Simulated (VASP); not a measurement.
Calculation: r2SCAN meta-GGA, VASP's PBE PAW potentials (set 64) (plane waves; VASP 6.6.1).

VASP ran on this input.

File KPOINTS:
```
Automatic
0
gamma
10 10 10
```

**INCAR**
```
SYSTEM = K
PREC = Accurate; ENCUT = 520; LREAL = F
LASPH = T
EDIFF = 1E-7; NELM = 100; ALGO = Normal
LMIXTAU = T
ISMEAR = 1; SIGMA = 0.1
METAGGA = R2SCAN
ISIF = 2
LWAVE = F; LCHARG = F
```

POSCAR:
```
K
2.6705570
 -0.9999998653   0.9999998653   0.9999998653
  0.9999998653  -0.9999998653   0.9999998653
  0.9999998653   0.9999998653  -0.9999998653
K
1
Cart
  0.9999998653   0.9999998653   0.9999998653
```

POTCAR, in this order: K_sv (PBE.64 set). Program: vasp_std.

What VASP printed:

File OUTCAR:
```
 ion  position               nearest neighbor table
   1  0.000  0.000  0.000-
  LATTYP: Found a body centered cubic cell.
 ALAT       =     5.3411132804
 Subroutine PRICEL returns:
 Original cell was already a primitive cell.
 Subroutine GETGRP returns: Found 48 space group operations
The static configuration has the point symmetry O_h .
The dynamic configuration has the point symmetry O_h .
 Subroutine INISYM returns: Found 48 space group operations
 Subroutine IBZKPT returns following result:
 Found     47 irreducible k-points:

 Following reciprocal coordinates:
            Coordinates               Weight
  0.000000  0.000000  0.000000      1.000000
  0.100000  0.000000  0.000000     12.000000
  0.200000  0.000000  0.000000     12.000000
  0.300000  0.000000  0.000000     12.000000
  0.400000  0.000000  0.000000     12.000000
  0.500000  0.000000  0.000000      6.000000
  0.100000  0.100000  0.000000     24.000000
  0.200000  0.100000  0.000000     48.000000
  0.300000  0.100000 -0.000000     48.000000
  0.400000  0.100000  0.000000     48.000000
...
```

**OSZICAR**
```
       N       E                     dE             d eps       ncg     rms          rms(c)
DAV:   1     0.400866865595E+02    0.40087E+02   -0.37460E+03   752   0.882E+02
DAV:   2    -0.646683356071E+01   -0.46554E+02   -0.46360E+02   752   0.227E+02
DAV:   3    -0.830142427025E+01   -0.18346E+01   -0.18232E+01  1280   0.383E+01
DAV:   4    -0.835841979784E+01   -0.56996E-01   -0.56971E-01  1168   0.514E+00
DAV:   5    -0.835882992133E+01   -0.41012E-03   -0.41010E-03  1296   0.351E-01    0.206E+00
DAV:   6    -0.654724119230E+01    0.18116E+01   -0.15085E+00   776   0.119E+01    0.980E-01
DAV:   7    -0.599427942303E+01    0.55296E+00   -0.27943E-01   952   0.488E+00    0.608E-01
DAV:   8    -0.632378054696E+01   -0.32950E+00   -0.21640E-01   784   0.419E+00    0.352E-01
DAV:   9    -0.588619257109E+01    0.43759E+00   -0.16689E-01   752   0.355E+00    0.490E-02
DAV:  10    -0.602023104108E+01   -0.13404E+00   -0.61128E-02   816   0.303E+00    0.689E-02
DAV:  11    -0.602056821415E+01   -0.33717E-03   -0.20619E-03  1384   0.294E-01    0.827E-02
DAV:  12    -0.601970215013E+01    0.86606E-03   -0.61458E-04   840   0.418E-01    0.986E-02
DAV:  13    -0.601628345801E+01    0.34187E-02   -0.68497E-03   784   0.134E+00    0.936E-02
DAV:  14    -0.601019796549E+01    0.60855E-02   -0.66143E-03   800   0.118E+00    0.139E-01
DAV:  15    -0.601008626932E+01    0.11170E-03   -0.33640E-04  1304   0.227E-01    0.144E-01
DAV:  16    -0.601016321058E+01   -0.76941E-04   -0.25176E-06  1144   0.152E-02    0.142E-01
DAV:  17    -0.600827239581E+01    0.18908E-02   -0.27245E-03   816   0.442E-01    0.826E-02
DAV:  18    -0.600878045777E+01   -0.50806E-03   -0.53487E-04  1112   0.311E-01    0.473E-02
DAV:  19    -0.600897206747E+01   -0.19161E-03   -0.17287E-04   816   0.196E-01    0.370E-02
DAV:  20    -0.600876217489E+01    0.20989E-03   -0.47764E-04   800   0.258E-01    0.246E-02
DAV:  21    -0.600878847152E+01   -0.26297E-04   -0.46678E-05   800   0.937E-02    0.166E-02
DAV:  22    -0.600874133570E+01    0.47136E-04   -0.12210E-04   816   0.111E-01    0.130E-02
DAV:  23    -0.600873993993E+01    0.13958E-05   -0.18941E-05   824   0.405E-02    0.974E-03
DAV:  24    -0.600873619008E+01    0.37499E-05   -0.53051E-06   816   0.278E-02    0.297E-03
DAV:  25    -0.600873905162E+01   -0.28615E-05   -0.21854E-06   928   0.198E-02    0.182E-03
DAV:  26    -0.600873836037E+01    0.69124E-06   -0.18466E-06   808   0.184E-02    0.111E-03
DAV:  27    -0.600873843839E+01   -0.78013E-07   -0.81547E-06   800   0.269E-02    0.900E-04
DAV:  28    -0.600873677053E+01    0.16679E-05   -0.82242E-07   816   0.122E-02    0.490E-04
DAV:  29    -0.600873586304E+01    0.90748E-06   -0.12408E-06   816   0.101E-02    0.346E-04
DAV:  30    -0.600873550094E+01    0.36211E-06   -0.10808E-07   880   0.412E-03    0.152E-04
DAV:  31    -0.600873575106E+01   -0.25012E-06   -0.25780E-08   984   0.229E-03    0.122E-04
DAV:  32    -0.600873557353E+01    0.17753E-06   -0.73310E-09   720   0.124E-03    0.130E-04
DAV:  33    -0.600873557750E+01   -0.39673E-08   -0.10605E-09   472   0.526E-04
   1 F= -.60087356E+01 E0= -.60083481E+01  d E =-.116249E-02
```

File OUTCAR:
```
------------------------ aborting loop because EDIFF is reached ----------------------------------------
  FORCE on cell =-STRESS in cart. coord.  units (eV):
  Direction    XX          YY          ZZ          XY          YZ          ZX
  --------------------------------------------------------------------------------------
  Total       -0.0016655     -0.0016655     -0.0016655      0.0000000      0.0000000      0.0000000
  in kB       -0.0350264     -0.0350264     -0.0350264      0.0000000      0.0000000      0.0000000
  external PRESSURE =      -0.0350264 kB  Pullay stress =       0.0000000 kB
  volume of cell :       76.18
      direct lattice vectors                 reciprocal lattice vectors
    -2.670556640  2.670556640  2.670556640     0.000000000  0.187226885  0.187226885
     2.670556640 -2.670556640  2.670556640     0.187226885  0.000000000  0.187226885
     2.670556640  2.670556640 -2.670556640     0.187226885  0.187226885  0.000000000
 POSITION                                       TOTAL-FORCE (eV/Angst)
 -----------------------------------------------------------------------------------
      0.00000      0.00000      0.00000        -0.000000     -0.000000      0.000000
 -----------------------------------------------------------------------------------
    total drift:                               -0.000000     -0.000000      0.000000
  FREE ENERGIE OF THE ION-ELECTRON SYSTEM (eV)
  ---------------------------------------------------
  free  energy   TOTEN  =        -6.0087355775 eV

  energy  without entropy=       -6.0075730860  energy(sigma->0) =       -6.00834808
```
(Selected blocks of OUTCAR.)

**OUTCAR**
```
 val. band max:       -0.1558197033   @ k =   0.3000   0.2000   0.0000

 cond. band min:      -0.0588578196   @ k =  -0.4000   0.4000   0.2000


 Fermi energy:        -0.1515519852

 k-point     1 :       0.0000    0.0000    0.0000
  band No.  band energies     occupation
      1     -33.8191      2.00000
      2     -16.4925      2.00000
      3     -16.4925      2.00000
      4     -16.4925      2.00000
      5      -2.3941      2.00000
      6       4.5769      0.00000
      7       4.5769      0.00000
      8       4.5769      0.00000

 k-point     2 :       0.1000    0.0000    0.0000
  band No.  band energies     occupation
      1     -33.8187      2.00000
      2     -16.4984      2.00000
      3     -16.4944      2.00000
      4     -16.4925      2.00000
      5      -2.2654      2.00000
      6       4.3433      0.00000
      7       4.3983      0.00000
      8       4.6769      0.00000

 k-point     3 :       0.2000    0.0000    0.0000
  band No.  band energies     occupation
      1     -33.8178      2.00000
      2     -16.5139      2.00000
      3     -16.4995      2.00000
      4     -16.4925      2.00000
      5      -1.8866      2.00000
      6       3.5340      0.00000
      7       4.0221      0.00000
      8       4.9731      0.00000

 k-point     4 :       0.3000    0.0000    0.0000
  band No.  band energies     occupation
      1     -33.8167      2.00000
      2     -16.5328      2.00000
      3     -16.5058      2.00000
      4     -16.4925      2.00000
      5      -1.2802      2.00000
      6       2.5176      0.00000
      7       3.6614      0.00000
      8       5.3696      0.00000

 k-point     5 :       0.4000    0.0000    0.0000
  band No.  band energies     occupation
      1     -33.8158      2.00000
      2     -16.5479      2.00000
      3     -16.5109      2.00000
      4     -16.4924      2.00000
      5      -0.4826      2.00003
      6       1.4751     -0.00000
      7       3.4193      0.00000
...
```

The compound is K in the bcc structure. It was relaxed first.
